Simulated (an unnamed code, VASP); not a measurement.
One calculation of TeWS4, two programs

```
Te W S
1.0
     0.00000    4.03728    4.03728
     4.03728    0.00000    4.03728
     4.03728    4.03728    0.00000
Te W S
1 1 4
Direct
  0.75000 0.75000 0.75000
  0.00000 0.00000 0.00000
  0.37486 0.37486 0.87541
  0.87541 0.37486 0.37486
  0.37486 0.37486 0.37486
  0.37486 0.87541 0.37486
```

Change from the starting cell: species swapped into the TmInCu4 type (F-43m, No. 216).

Alike in both runs: task relaxation of cell and atoms; functional PBE; k mesh 4 × 4 × 4; occupations gaussian, width 0.1 eV; no spin polarisation.

|  | VASP | unnamed code |
| --- | --- | --- |
| version | VASP 6.6.1 | unnamed code |
| potentials or method | VASP PAW PBE potentials, release 64 (Te, W_sv, S) | scalar-relativistic, plane waves, PAW |
| plane-wave cutoff (eV) | 600 | 420 |
| valence electrons in the cell | 44 | 54 |

```tsv
	VASP	unnamed code	unnamed code less VASP
gap on the k mesh at the Fermi level, each at its own relaxed structure (eV)	none	none	-
relaxed volume (Å³/atom)	17.22	17.14	-0.076
relaxed cell length with the largest relative difference (Å)	5.267	5.259	-0.0078
energy change over the relaxation (meV/atom)	-253	-251	+1.9
```

A gap of «none» marks a metal or a gap that the smearing closes. The two sets of potentials don't hold the same shells in valence.

Caveats: the volume moved by over 15 % (VASP). Spin-orbit coupling is left out, which matters for the levels of Te, W.

How long it took:

- unnamed code: 17 s of wall time on 1 thread of an Arm Neoverse V2, started by `dft run input.yaml --threads 1 --pin off --max-ram 2048MiB --backend cpu --events-out ev --progress --plain --runs-dir out`.

Each time is that of a single run on a host shared with other jobs, which can slow it. The unnamed code's time covers its whole relaxation, of 5 steps. The unnamed code was a development build.
